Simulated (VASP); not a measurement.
Output of a VASP run:

File OUTCAR:
```
 ion  position               nearest neighbor table
   1  0.667  0.333  0.421-   3 2.58   3 2.58   3 2.58
   2  0.333  0.667  0.579-   3 2.58   3 2.58   3 2.58
   3  0.000  0.000  0.500-   1 2.58   2 2.58   1 2.58   2 2.58   1 2.58   2 2.58
  LATTYP: Found a hexagonal cell.
 ALAT       =     3.6620839650
 C/A-ratio  =     5.0973846921
 Subroutine PRICEL returns:
 Original cell was already a primitive cell.
 Subroutine GETGRP returns: Found 12 space group operations
The static configuration has the point symmetry D_3d.
The dynamic configuration has the point symmetry D_3d.
 Subroutine INISYM returns: Found 12 space group operations
 Subroutine IBZKPT returns following result:
 Found     19 irreducible k-points:

 Following reciprocal coordinates:
            Coordinates               Weight
  0.000000  0.000000  0.000000      1.000000
  0.083333  0.000000  0.000000      6.000000
  0.166667  0.000000  0.000000      6.000000
  0.250000  0.000000  0.000000      6.000000
  0.333333  0.000000  0.000000      6.000000
  0.416667  0.000000  0.000000      6.000000
  0.500000  0.000000  0.000000      3.000000
  0.083333  0.083333  0.000000      6.000000
  0.166667  0.083333  0.000000     12.000000
  0.250000  0.083333  0.000000     12.000000
  0.333333  0.083333  0.000000     12.000000
  0.416667  0.083333  0.000000     12.000000
  0.166667  0.166667  0.000000      6.000000
  0.250000  0.166667  0.000000     12.000000
  0.333333  0.166667  0.000000     12.000000
  0.416667  0.166667  0.000000      6.000000
  0.250000  0.250000  0.000000      6.000000
  0.333333  0.250000  0.000000     12.000000
  0.333333  0.333333  0.000000      2.000000
   k-points           NKPTS =     19   k-points in BZ     NKDIM =     19   number of bands    NBANDS=     17
   number of dos      NEDOS =    301   number of ions     NIONS =      3
   total plane-waves  NPLWV =  31104
   dimension x,y,z NGX =    18 NGY =   18 NGZ =   96
   dimension x,y,z NGXF=    36 NGYF=   36 NGZF=  192
   ions per type =               2   1
   PREC   = normal    normal or accurate (medium, high low for compatibility)
   ISTART =      1    job   : 0-new  1-cont  2-samecut
   ICHARG =      0    charge: 1-file 2-atom 10-const
   ISPIN  =      1    spin polarized calculation?
   LNONCOLLINEAR =      F non collinear calculations
   LSORBIT =      F    spin-orbit coupling
   INIWAV =      1    electr: 0-lowe 1-rand  2-diag
   ENCUT  =  400.0 eV  29.40 Ry    5.42 a.u.   5.97  5.97 30.44*2*pi/ulx,y,z
   NELM   =    100;   NELMIN=  4; NELMDL=  0     # of ELM steps
   EDIFF  = 0.1E-05   stopping-criterion for ELM
   LREAL  =      F    real-space projection
   NLSPLINE    = F    spline interpolate recip. space projectors
   LMAXMIX     =    4 max onsite mixed and CHGCAR
   VOSKOWN=      0    Vosko Wilk Nusair interpolation
   EDIFFG = 0.1E-04   stopping-criterion for IOM
   NSW    =      0    number of steps for IOM
   NBLOCK =      1;   KBLOCK =      1    inner block; outer block
   IBRION =     -1    ionic relax: 0-MD 1-quasi-New 2-CG
   NFREE  =      0    steps in history (QN), initial steepest desc. (CG)
   ISIF   =      2    stress and relaxation
   ISYM   =      2    0-nonsym 1-usesym 2-fastsym
   TEIN   =    0.0    initial temperature
   TEBEG  =    0.0;   TEEND  =   0.0 temperature during run
   SMASS  =  -3.00    Nose mass-parameter (am)
   PSTRESS=    0.0 pullay stress
   NELECT =      26.0000    total number of electrons
   EFERMI =   0.00;   METHOD = LEGACY
   ISMEAR =     0;   SIGMA  =   0.05  broadening in eV -4-tet -1-fermi 0-gaus
   IALGO  =     38    algorithm
   LDIAG  =      T    sub-space diagonalisation (order eigenvalues)
   IMIX   =      4    mixing-type and parameters
     AMIX     =   0.40;   BMIX     =  1.00
     AMIX_MAG =   1.60;   BMIX_MAG =  1.00
     AMIN     =   0.10
   GGA     = PE    functional components
   VOSKOWN =     0    Vosko Wilk Nusair interpolation
   LHFCALC =     F    Hartree Fock is set to
...
```

File OSZICAR:
```
       N       E                     dE             d eps       ncg     rms          rms(c)
DAV:   1    -0.132064194712E+02   -0.13206E+02   -0.33274E-04   740   0.276E-01    0.443E-04
DAV:   2    -0.132064194615E+02    0.97298E-08   -0.65357E-08   644   0.308E-03    0.287E-04
DAV:   3    -0.132064194721E+02   -0.10608E-07   -0.16030E-08   478   0.157E-03    0.225E-04
DAV:   4    -0.132064194915E+02   -0.19398E-07   -0.62973E-09   337   0.978E-04
   1 F= -.13904545E+02 E0= -.13904545E+02  d E =-.486064E-14
```

OUTCAR:
```
------------------------ aborting loop because EDIFF is reached ----------------------------------------
 Edisp (eV)   -0.69813
  FORCE on cell =-STRESS in cart. coord.  units (eV):
  Direction    XX          YY          ZZ          XY          YZ          ZX
  --------------------------------------------------------------------------------------
  Total       0.01719     0.01719     0.01768    -0.00000     0.00000     0.00000
  in kB       0.12706     0.12706     0.13068    -0.00000     0.00000     0.00000
  external pressure =        0.13 kB  Pullay stress =        0.00 kB
  volume of cell :      216.80
      direct lattice vectors                 reciprocal lattice vectors
     3.662083965  0.000000000  0.000000000     0.273068561  0.157656193  0.000000000
    -1.831041983  3.171458037  0.000000000     0.000000000  0.315312386  0.000000000
     0.000000000  0.000000000 18.667050744     0.000000000  0.000000000  0.053570326
  FREE ENERGIE OF THE ION-ELECTRON SYSTEM (eV)
  ---------------------------------------------------
  free  energy   TOTEN  =       -13.9045450113 eV

  energy  without entropy=      -13.9045450113  energy(sigma->0) =      -13.90454501

 total charge

# of ion       s       p       d       tot
------------------------------------------
    1        1.364   2.334   0.000   3.698
    2        1.364   2.334   0.000   3.698
    3        1.018   1.029  10.140  12.187
--------------------------------------------------
tot          3.746   5.698  10.140  19.584
```
(Selected blocks of OUTCAR.)

POSCAR:
```
SnS2 monolayer
1
    3.6620839650    -0.0000000000     0.0000000000
   -1.8310419826     3.1714580371    -0.0000000000
    0.0000000000     0.0000000000    18.6670507442
S Sn
2 1
Direct
  0.6666670000   0.3333330000   0.4205589733
  0.3333330000   0.6666670000   0.5794410267
  1.0000000000   0.0000000000   0.5000000000
```

### Question
Write an INCAR and KPOINTS that could have produced this output.

### Answer
One answer among several that fit: the input of the run itself, PBE GGA with D3 dispersion (Becke-Johnson damping), plane waves, VASP's PBE PAW potentials (set 64).

### KPOINTS
```
Automatic
0
gamma
 12 12 1
0 0 0
```

### INCAR
```
# general
SYSTEM =SnS2 monolayer
PREC   =Normal
ENCUT  =400
LREAL  =.False.   # projection in real space or not
LASPH  =.True.   # aspherical one-centre terms

# electronic loop
EDIFF  =1E-6
NELM   =100
NELMIN =4
ALGO   =Normal   # blocked Davidson
LMAXMIX=4   # l cut-off of mixed one-centre charges

# smearing
ISMEAR =0   # Gaussian
SIGMA  =0.05

# functional
GGA    =PE
IVDW   =12   # D3, Becke-Johnson

# output
LWAVE  =.False.
LCHARG =.False.
LORBIT =11   # lm-projected
LVHAR  =.True.
```

POTCAR, in this order: S Sn_d (PBE.64 set). Program: vasp_std. Read from the step before: WAVECAR.

The cell is a sheet with vacuum, built from SnS2 (1T layered).
